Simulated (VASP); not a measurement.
These are MS2 meta-GGA, VASP's PBE PAW potentials (set 64) (plane waves; VASP) values and carry that method's errors.

Input for VASP

**POSCAR**
```
SrTe
1
    0.0000000000     3.3816478339     3.3816478339
    3.3816478339     0.0000000000     3.3816478339
    3.3816478339     3.3816478339     0.0000000000
Sr Te
1 1
Direct
  0.0000000000   0.0000000000   0.0000000000
  0.5000000000   0.5000000000   0.5000000000
```

**KPOINTS**
```
Regular mesh
0
Gamma
 7 7 7
0 0 0
```

INCAR:
```
SYSTEM = SrTe
PREC = Accurate
ENCUT = 520
EDIFF = 1E-7
NELM = 100
ALGO = Normal
LREAL = .FALSE.
LASPH = .TRUE.
ISMEAR = 0
SIGMA = 0.05
METAGGA = MS2
LMIXTAU = .TRUE.
LMAXMIX = 4
LWAVE = .FALSE.
LCHARG = .FALSE.
ISIF = 2
```

POTCAR, in this order: Sr_sv Te (PBE.64 set). Program: vasp_std.

What VASP printed:

**OSZICAR**
```
       N       E                     dE             d eps       ncg     rms          rms(c)
DAV:   1     0.562847363532E+02    0.56285E+02   -0.63753E+03   480   0.106E+03
DAV:   2    -0.167477452798E+02   -0.73032E+02   -0.69122E+02   572   0.201E+02
DAV:   3    -0.235699997056E+02   -0.68223E+01   -0.63428E+01   832   0.488E+01
DAV:   4    -0.238433342317E+02   -0.27333E+00   -0.25541E+00   616   0.762E+00
DAV:   5    -0.238577667277E+02   -0.14432E-01   -0.14426E-01   784   0.150E+00    0.453E+01
DAV:   6    -0.732608030250E+01    0.16532E+02   -0.24963E+02   532   0.736E+01    0.246E+01
DAV:   7    -0.876257263636E+01   -0.14365E+01   -0.10996E+01   552   0.326E+01    0.243E+01
DAV:   8    -0.108619558647E+02   -0.20994E+01   -0.37899E-01   548   0.879E+00    0.270E+01
DAV:   9    -0.467510418551E+01    0.61869E+01   -0.56524E+00   616   0.279E+01    0.108E+01
DAV:  10    -0.422407808446E+01    0.45103E+00   -0.29296E+00   644   0.201E+01    0.795E+00
DAV:  11    -0.444283152657E+01   -0.21875E+00   -0.10354E-01   596   0.409E+00    0.825E+00
DAV:  12    -0.405133540576E+01    0.39150E+00   -0.42651E-01   480   0.958E+00    0.665E+00
DAV:  13    -0.346827795393E+01    0.58306E+00   -0.23169E-01   500   0.592E+00    0.570E+00
DAV:  14    -0.394594489786E+01   -0.47767E+00   -0.56453E-01   480   0.107E+01    0.281E+00
DAV:  15    -0.467241064557E+01   -0.72647E+00   -0.20674E+00   688   0.137E+01    0.347E+00
DAV:  16    -0.469195180720E+01   -0.19541E-01   -0.39342E-02   600   0.158E+00    0.352E+00
DAV:  17    -0.466664517155E+01    0.25307E-01   -0.37055E-01   488   0.579E+00    0.397E+00
DAV:  18    -0.442179708093E+01    0.24485E+00   -0.43827E-01   480   0.780E+00    0.455E+00
DAV:  19    -0.447748771198E+01   -0.55691E-01   -0.48897E-02   492   0.206E+00    0.417E+00
DAV:  20    -0.452459663443E+01   -0.47109E-01   -0.26388E-02   508   0.207E+00    0.468E+00
DAV:  21    -0.452439121168E+01    0.20542E-03   -0.18567E-03   716   0.377E-01    0.466E+00
DAV:  22    -0.456077525027E+01   -0.36384E-01   -0.11447E-01   480   0.349E+00    0.448E+00
DAV:  23    -0.451029195868E+01    0.50483E-01   -0.75745E-02   548   0.339E+00    0.377E+00
DAV:  24    -0.470230215150E+01   -0.19201E+00   -0.30643E-01   480   0.689E+00    0.254E+00
DAV:  25    -0.471787788693E+01   -0.15576E-01   -0.54101E-02   716   0.234E+00    0.320E+00
DAV:  26    -0.472215309423E+01   -0.42752E-02   -0.36790E-03   528   0.812E-01    0.278E+00
DAV:  27    -0.472206625136E+01    0.86843E-04   -0.59562E-03   480   0.107E+00    0.226E+00
DAV:  28    -0.472702793250E+01   -0.49617E-02   -0.83361E-03   508   0.108E+00    0.191E+00
DAV:  29    -0.472585637398E+01    0.11716E-02   -0.19633E-03   496   0.566E-01    0.194E+00
DAV:  30    -0.472639309539E+01   -0.53672E-03   -0.27124E-04   576   0.197E-01    0.168E+00
DAV:  31    -0.472471252112E+01    0.16806E-02   -0.26627E-03   600   0.433E-01    0.134E+00
DAV:  32    -0.472475235063E+01   -0.39830E-04   -0.17296E-03   672   0.305E-01    0.102E+00
DAV:  33    -0.472527292210E+01   -0.52057E-03   -0.22037E-04   552   0.178E-01    0.766E-01
DAV:  34    -0.472540942820E+01   -0.13651E-03   -0.18389E-04   624   0.160E-01    0.599E-01
DAV:  35    -0.472548982915E+01   -0.80401E-04   -0.43687E-04   580   0.179E-01    0.319E-01
DAV:  36    -0.472550272550E+01   -0.12896E-04   -0.11120E-04   608   0.101E-01    0.190E-01
DAV:  37    -0.472558043114E+01   -0.77706E-04   -0.49221E-05   604   0.674E-02    0.123E-01
DAV:  38    -0.472556385267E+01    0.16578E-04   -0.12435E-05   648   0.404E-02    0.104E-01
DAV:  39    -0.472558561271E+01   -0.21760E-04   -0.23602E-05   508   0.638E-02    0.102E-01
DAV:  40    -0.472558663947E+01   -0.10268E-05   -0.56386E-05   508   0.708E-02    0.739E-02
DAV:  41    -0.472559964706E+01   -0.13008E-04   -0.11222E-05   592   0.435E-02    0.538E-02
DAV:  42    -0.472560617257E+01   -0.65255E-05   -0.99166E-06   512   0.360E-02    0.286E-02
DAV:  43    -0.472560860571E+01   -0.24331E-05   -0.31177E-06   544   0.229E-02    0.190E-02
DAV:  44    -0.472560681823E+01    0.17875E-05   -0.48319E-06   596   0.206E-02    0.106E-02
DAV:  45    -0.472560849202E+01   -0.16738E-05   -0.10776E-06   612   0.116E-02    0.420E-03
DAV:  46    -0.472560719388E+01    0.12981E-05   -0.48405E-07   704   0.782E-03    0.531E-03
DAV:  47    -0.472560769679E+01   -0.50291E-06   -0.42417E-07   576   0.693E-03    0.535E-03
DAV:  48    -0.472560790199E+01   -0.20519E-06   -0.29151E-07   560   0.601E-03    0.285E-03
DAV:  49    -0.472560785103E+01    0.50957E-07   -0.15175E-08   304   0.140E-03
   1 F= -.47256079E+01 E0= -.47256079E+01  d E =-.873562E-21
```

### OUTCAR
```
------------------------ aborting loop because EDIFF is reached ----------------------------------------
  FORCE on cell =-STRESS in cart. coord.  units (eV):
  Direction    XX          YY          ZZ          XY          YZ          ZX
  --------------------------------------------------------------------------------------
  Total       -0.4629575     -0.4629575     -0.4629575      0.0000000      0.0000000      0.0000000
  in kB       -9.5903975     -9.5903975     -9.5903975      0.0000000      0.0000000      0.0000000
  external PRESSURE =      -9.5903975 kB  Pullay stress =       0.0000000 kB
  volume of cell :       77.34
      direct lattice vectors                 reciprocal lattice vectors
     0.000000000  3.381647834  3.381647834    -0.147856910  0.147856910  0.147856910
     3.381647834  0.000000000  3.381647834     0.147856910 -0.147856910  0.147856910
     3.381647834  3.381647834  0.000000000     0.147856910  0.147856910 -0.147856910
 POSITION                                       TOTAL-FORCE (eV/Angst)
 -----------------------------------------------------------------------------------
      0.00000      0.00000      0.00000         0.000000     -0.000000      0.000000
      3.38165      3.38165      3.38165        -0.000000      0.000000     -0.000000
 -----------------------------------------------------------------------------------
    total drift:                               -0.000000      0.000000      0.000000
  FREE ENERGIE OF THE ION-ELECTRON SYSTEM (eV)
  ---------------------------------------------------
  free  energy   TOTEN  =        -4.7256078510 eV

  energy  without entropy=       -4.7256078510  energy(sigma->0) =       -4.72560785
```
(Selected blocks of OUTCAR.)

The compound is SrTe in the rock salt structure. This cell is one point of a volume scan, at 1.03 of the reference volume.
